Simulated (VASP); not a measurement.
VASP runs on GaN (space group F-43m) share one base input (PBE GGA, plane waves, VASP's PBE PAW potentials (set 64)) and change the settings named in each case.

### KPOINTS
```
Automatic mesh
0
Gamma
6 6 6
0 0 0
```

**INCAR**
```
# general
SYSTEM   =  GaN
PREC     =  Accurate
ENCUT    =  400
LREAL    =  .FALSE.
LASPH    =  .TRUE.

# electronic loop
EDIFF    =  1E-6
NELM     =  100
ALGO     =  Normal
LMAXMIX  =  4

# smearing
ISMEAR   =  0
SIGMA    =  0.01

# functional
GGA      =  PE

# ions
ISIF     =  2

# output
LWAVE    =  .FALSE.
LCHARG   =  .FALSE.
```

**POSCAR**
```
GaN
1
    0.0000000000     2.3019500000     2.3019500000
    2.3019500000     0.0000000000     2.3019500000
    2.3019500000     2.3019500000     0.0000000000
Ga N
1 1
Direct
  0.0000000000   0.0000000000   0.0000000000
  0.7500000000   0.7500000000   0.7500000000
```

POTCAR, in this order: Ga_d N (PBE.64 set). Program: vasp_std.

| change | E(σ→0) (eV/atom) | pressure (GPa) |
|---|---|---|
| base run | -6.0686 | -8.85 |
| GGA removed, POTCAR Ga_d N (LDA.64 set) | -6.9146 | -18.52 |
| GGA_COMPAT = .FALSE., LNONCOLLINEAR = .TRUE., LSORBIT = .TRUE., MAGMOM = 0.0 0.0 0.0 0.0 0.0 0.0, program vasp_ncl | -6.0712 | ? |
| KPOINTS 5×5×5 Γ-centred mesh | -6.0623 | -8.93 |

Complete the blanks.

- GGA_COMPAT = .FALSE., LNONCOLLINEAR = .TRUE., LSORBIT = .TRUE., MAGMOM = 0.0 0.0 0.0 0.0 0.0 0.0, program vasp_ncl, pressure (GPa): -9.00

Energies of different potentials or functionals have different zeros.  At 400 eV the pressure can carry a Pulay error.

Left out are runs that ran out of time, are held back, or changed the cell or the kind of run, fixed moments of cells without a moment, rows past the twelfth, gaps on odd meshes, pressures of charged cells and columns that move by less than the noise.

The structure comes from a computed database's GaN entry; how it stands against other phases isn't given here. The cell was not relaxed at this level, its lattice was scaled by up to 2.5 %.
